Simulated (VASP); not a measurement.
```
AgS
1.0
    4.19846     0.00000     0.00000
   -2.09923     3.63597     0.00000
    0.00000     0.00000     5.85162
Ag S
2 2
Direct
  0.00000   0.00000   0.00000
  0.00000   0.00000   0.50000
  0.33333   0.66667   0.25000
  0.66667   0.33333   0.75000
```

The base run (VASP): PBE GGA, plane waves, VASP's PBE PAW potentials (set 64). Run with 400 eV cut-off, 7×7×4 Γ-centred mesh, Gaussian smearing of 0.050 eV, potentials Ag S.

The base run took about 10 core-seconds. Costs are core time on shared hosts, one run each; read them as rough ratios.

Pressures at a finite cut-off, here 400 eV, hold a Pulay part, which shrinks as the cut-off is raised. Rows that change only ENCUT show its effect.

| setting | cost over the base run | electronic steps | bands | pressure (GPa) |
|---|---|---|---|---|
| base run | reference | 13 | 21 | -8.58 |
| ENCUT = 520 | within a factor of 2 | 13 | 21 | -8.43 |
| ENCUT = 520, POTCAR Ag_pv S (PBE.64 set) | within a factor of 2 | 13 | 27 | -8.56 |
| ENCUT = 800, POTCAR Ag S_h (PBE.64 set) | about 3 times | 13 | 21 | -8.39 |
| ENCUT = 800 | ___ | 13 | 21 | ___ |

**Question.** What belongs in the gaps?

**Answer.** 
- ENCUT = 800, cost over the base run: about 4 times
- ENCUT = 800, pressure (GPa): -8.40

Left out are runs that failed, have no time on record or changed the cell.

The structure was generated: AgS was put into the NiAs type (P6_3/mmc), which need not be its known phase. The cell was not relaxed at this level.
